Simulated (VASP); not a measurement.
These are PBE GGA, VASP's PBE PAW potentials (set 64) (plane waves; VASP) values and carry that method's errors.

The input files of a VASP run:

POSCAR:
```
PbS
4.2453370
  0.0000000000   0.7071068577   0.7071068577
  0.7071068577   0.0000000000   0.7071068577
  0.7071068577   0.7071068577   0.0000000000
Pb S
1 1
Cartesian
  0.0000000000   0.0000000000   0.0000000000
  0.7071068577   0.7071068577   0.7071068577
```

### INCAR
```
ISMEAR = 0
SYSTEM = PbS
LREAL = F   # projection in real space or not
ISIF = 3   # ions, shape and volume
SIGMA = 0.05
LASPH = T
GGA = PE   # PBE
PREC = Accurate
ALGO = Normal   # blocked Davidson
LMAXMIX = 4
ENCUT = 530
NSW = 1
EDIFF = 1E-7
LWAVE = F
NELM = 100   # most electronic steps
LCHARG = F
NFREE = 2
POTIM = 0.015
IBRION = 6
```

File KPOINTS:
```
K-points
0
Gamma
 7 7 7
```

POTCAR, in this order: Pb_d S (PBE.64 set). Program: vasp_std.

Output of the run:

**OUTCAR**
```
 ion  position               nearest neighbor table
   1  0.000  0.000  0.000-   2 3.00   2 3.00   2 3.00   2 3.00   2 3.00   2 3.00
   2  0.500  0.500  0.500-   1 3.00   1 3.00   1 3.00   1 3.00   1 3.00   1 3.00
  LATTYP: Found a face centered cubic cell.
 ALAT       =     6.0038138122
 Subroutine PRICEL returns:
 Original cell was already a primitive cell.
 Subroutine GETGRP returns: Found 48 space group operations
The static configuration has the point symmetry O_h .
The dynamic configuration has the point symmetry O_h .
 Subroutine INISYM returns: Found 48 space group operations
 Subroutine IBZKPT returns following result:
 Found     20 irreducible k-points:

 Following reciprocal coordinates:
            Coordinates               Weight
  0.000000  0.000000  0.000000      1.000000
  0.142857  0.000000  0.000000      8.000000
  0.285714  0.000000  0.000000      8.000000
  0.428571  0.000000  0.000000      8.000000
  0.142857  0.142857  0.000000      6.000000
  0.285714  0.142857  0.000000     24.000000
  0.428571  0.142857  0.000000     24.000000
 -0.428571  0.142857  0.000000     24.000000
 -0.285714  0.142857  0.000000     24.000000
 -0.142857  0.142857  0.000000     12.000000
  0.285714  0.285714  0.000000      6.000000
  0.428571  0.285714  0.000000     24.000000
 -0.428571  0.285714  0.000000     24.000000
 -0.285714  0.285714  0.000000     12.000000
  0.428571  0.428571  0.000000      6.000000
 -0.428571  0.428571  0.000000     12.000000
  0.428571  0.285714  0.142857     24.000000
 -0.428571  0.285714  0.142857     48.000000
 -0.428571  0.428571  0.142857     24.000000
 -0.285714  0.428571  0.142857     24.000000
 Subroutine IBZKPT_HF returns following result:
   k-points           NKPTS =     20   k-points in BZ     NKDIM =     20   number of bands    NBANDS=     14
   number of dos      NEDOS =    301   number of ions     NIONS =      2
   total plane-waves  NPLWV =  32768
...
```

File OUTCAR:
```


   1 f  =    1.310920 THz     8.236752 2PiTHz   43.727576 cm-1     5.421526 meV

   2 f  =    1.310920 THz     8.236752 2PiTHz   43.727576 cm-1     5.421526 meV

   3 f  =    1.310920 THz     8.236752 2PiTHz   43.727576 cm-1     5.421526 meV

   4 f/i=    0.011964 THz     0.075169 2PiTHz    0.399061 cm-1     0.049477 meV

   5 f/i=    0.011964 THz     0.075169 2PiTHz    0.399061 cm-1     0.049477 meV

   6 f/i=    0.011964 THz     0.075169 2PiTHz    0.399061 cm-1     0.049477 meV

 ELASTIC MODULI CONTR FROM IONIC RELAXATION (kBar)
 Direction    XX          YY          ZZ          XY          YZ          ZX
 --------------------------------------------------------------------------------
 XX           0.0000      0.0000      0.0000      0.0000      0.0000      0.0000
 YY           0.0000      0.0000      0.0000      0.0000      0.0000      0.0000
 ZZ           0.0000      0.0000      0.0000      0.0000      0.0000      0.0000
 XY           0.0000      0.0000      0.0000      0.0000      0.0000      0.0000
 YZ           0.0000      0.0000      0.0000      0.0000      0.0000      0.0000
 ZX           0.0000      0.0000      0.0000      0.0000      0.0000      0.0000
 --------------------------------------------------------------------------------

 TOTAL ELASTIC MODULI (kBar)
 Direction    XX          YY          ZZ          XY          YZ          ZX
 --------------------------------------------------------------------------------
 XX        1261.1188    165.8358    165.8358      0.0000      0.0000     -0.0000
 YY         165.8358   1261.1188    165.8358      0.0000      0.0000      0.0000
 ZZ         165.8358    165.8358   1261.1188      0.0000     -0.0000      0.0000
 XY           0.0000      0.0000      0.0000    201.4719     -0.0000      0.0000
 YZ           0.0000      0.0000     -0.0000     -0.0000    201.4719      0.0000
 ZX          -0.0000      0.0000      0.0000      0.0000      0.0000    201.4719
 --------------------------------------------------------------------------------
```
(Selected blocks of OUTCAR.)

The compound is PbS in the rock salt structure. It was relaxed first.
